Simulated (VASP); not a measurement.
Level of theory: PBE GGA with spin-orbit coupling, VASP's PBE PAW potentials (set 64) (plane waves; VASP).

Input for VASP

**KPOINTS**
```
K-points
0
Gamma
 6 6 6
```

INCAR:
```
SYSTEM = GaSb
PREC = Accurate
ENCUT = 300
EDIFF = 1E-6
NELM = 100
ALGO = Normal
LREAL = .FALSE.
LASPH = .TRUE.
ISMEAR = 1
SIGMA = 0.1
GGA = PE
LMAXMIX = 4
LWAVE = .FALSE.
LCHARG = .FALSE.
ISIF = 2
LSORBIT = .TRUE.
LNONCOLLINEAR = .TRUE.
MAGMOM = 0.0 0.0 0.0 0.0 0.0 0.0
GGA_COMPAT = .FALSE.
LORBIT = 11
```

File POSCAR:
```
GaSb
1
    0.0000000000     3.1084970000     3.1084970000
    3.1084970000     0.0000000000     3.1084970000
    3.1084970000     3.1084970000     0.0000000000
Ga Sb
1 1
Direct
  0.0000000000   0.0000000000   0.0000000000
  0.7500000000   0.7500000000   0.7500000000
```

POTCAR, in this order: Ga_d Sb (PBE.64 set). Program: vasp_ncl.

The resulting files:

### OSZICAR
```
       N       E                     dE             d eps       ncg     rms          rms(c)
DAV:   1     0.859089417142E+02    0.85909E+02   -0.63590E+03  1168   0.127E+03
DAV:   2     0.162974614233E+01   -0.84279E+02   -0.81886E+02  1270   0.289E+02
DAV:   3    -0.723276006137E+01   -0.88625E+01   -0.87083E+01  1448   0.922E+01
DAV:   4    -0.745823564023E+01   -0.22548E+00   -0.22472E+00  1322   0.158E+01
DAV:   5    -0.746431866413E+01   -0.60830E-02   -0.60814E-02  1500   0.236E+00    0.343E+00
DAV:   6    -0.742262889858E+01    0.41690E-01   -0.70112E-02  1620   0.451E+00    0.202E+00
DAV:   7    -0.741206062965E+01    0.10568E-01   -0.31257E-02  1268   0.152E+00    0.127E+00
DAV:   8    -0.741248090336E+01   -0.42027E-03   -0.43999E-03  1252   0.580E-01    0.233E-01
DAV:   9    -0.741318887907E+01   -0.70798E-03   -0.11636E-03  1234   0.338E-01    0.462E-02
DAV:  10    -0.741345707328E+01   -0.26819E-03   -0.28950E-04  1294   0.170E-01    0.230E-02
DAV:  11    -0.741354775937E+01   -0.90686E-04   -0.14504E-04  1260   0.740E-02    0.462E-03
DAV:  12    -0.741354892887E+01   -0.11695E-05   -0.29187E-06  1272   0.155E-02    0.428E-03
DAV:  13    -0.741354922529E+01   -0.29642E-06   -0.63736E-07  1008   0.669E-03
   1 F= -.74135492E+01 E0= -.74135072E+01  d E =-.126006E-03  mag=     0.0000    -0.0000    -0.0000
```

OUTCAR:
```
------------------------ aborting loop because EDIFF is reached ----------------------------------------
  FORCE on cell =-STRESS in cart. coord.  units (eV):
  Direction    XX          YY          ZZ          XY          YZ          ZX
  --------------------------------------------------------------------------------------
  Total        0.0296819      0.0296819      0.0296819      0.0000000      0.0000000     -0.0000000
  in kB        0.7916282      0.7916282      0.7916282      0.0000000      0.0000000     -0.0000000
  external PRESSURE =       0.7916282 kB  Pullay stress =       0.0000000 kB
  volume of cell :       60.07
      direct lattice vectors                 reciprocal lattice vectors
     0.000000000  3.108497000  3.108497000    -0.160849439  0.160849439  0.160849439
     3.108497000  0.000000000  3.108497000     0.160849439 -0.160849439  0.160849439
     3.108497000  3.108497000  0.000000000     0.160849439  0.160849439 -0.160849439
  FREE ENERGIE OF THE ION-ELECTRON SYSTEM (eV)
  ---------------------------------------------------
  free  energy   TOTEN  =        -7.4135492253 eV

  energy  without entropy=       -7.4134232191  energy(sigma->0) =       -7.41350722

 total charge

# of ion       s       p       d       tot
------------------------------------------
    1        0.911   0.722   9.956  11.589
    2        1.133   1.317   0.025   2.474
--------------------------------------------------
tot          2.044   2.039   9.980  14.063

 magnetization (x)

# of ion       s       p       d       tot
------------------------------------------
    1        0.000   0.000   0.000   0.000
    2        0.000  -0.000   0.000  -0.000
--------------------------------------------------
tot          0.000  -0.000   0.000   0.000

 magnetization (y)

# of ion       s       p       d       tot
------------------------------------------
    1        0.000   0.000  -0.000   0.000
    2        0.000   0.000   0.000   0.000
--------------------------------------------------
tot          0.000   0.000  -0.000   0.000

 magnetization (z)

# of ion       s       p       d       tot
------------------------------------------
    1       -0.000   0.000  -0.000   0.000
    2        0.000   0.000  -0.000   0.000
--------------------------------------------------
tot          0.000   0.000  -0.000   0.000

 Ion:    1  E_soc:     -0.0119710

 Ion:    2  E_soc:     -0.1275703
```
(Selected blocks of OUTCAR.)

OUTCAR:
```
 val. band max:        4.6187177868   @ k =   0.0000   0.0000   0.0000

 cond. band min:       4.7072967174   @ k =   0.5000   0.0000   0.0000


 Fermi energy:         4.6202994863

 k-point     1 :       0.0000    0.0000    0.0000
  band No.  band energies     occupation
      1     -10.7978      1.00000
      2     -10.7978      1.00000
      3     -10.7978      1.00000
      4     -10.7978      1.00000
      5     -10.3583      1.00000
      6     -10.3583      1.00000
      7     -10.3294      1.00000
      8     -10.3294      1.00000
      9     -10.3294      1.00000
     10     -10.3294      1.00000
     11      -6.7481      1.00000
     12      -6.7481      1.00000
     13       3.9402      1.00000
     14       3.9402      1.00000
     15       4.1012      1.00000
     16       4.1012      1.00000
     17       4.6187      0.51339
     18       4.6187      0.51339
     19       4.6187      0.51338
     20       4.6187      0.51338
     21       7.0451      0.00000
     22       7.0451      0.00000
     23       7.2499      0.00000
     24       7.2499      0.00000
     25       7.2499      0.00000
     26       7.2499      0.00000

 k-point     2 :       0.1667    0.0000    0.0000
  band No.  band energies     occupation
      1     -10.7988      1.00000
      2     -10.7986      1.00000
      3     -10.7986      1.00000
      4     -10.7959      1.00000
      5     -10.3583      1.00000
      6     -10.3583      1.00000
      7     -10.3319      1.00000
      8     -10.3319      1.00000
      9     -10.3290      1.00000
     10     -10.3259      1.00000
     11      -6.4829      1.00000
     12      -6.4829      1.00000
     13       1.6744      1.00000
     14       1.6744      1.00000
     15       3.8023      1.00000
     16       3.8023      1.00000
     17       4.2282      1.00000
     18       4.2287      1.00000
     19       5.2731     -0.00000
     20       5.2731     -0.00000
     21       7.6087      0.00000
     22       7.6087      0.00000
...
```

At this cut-off the stress carries a Pulay error, which pulls relaxed volumes low.

The structure comes from a computed database's GaSb entry; how it stands against other phases isn't given here. The cell was not relaxed at this level. The fourfold level at Γ (bands 17 to 20) is only half filled, so this run has no gap, although the printed band edges suggest a small one. Real GaSb is a semiconductor. The run is one of a series of settings (GGA_COMPAT = .FALSE., LNONCOLLINEAR = .TRUE., LSORBIT = .TRUE., MAGMOM = 0.0 0.0 0.0 0.0 0.0 0.0, program vasp_ncl against the base run), some of them coarse on purpose.
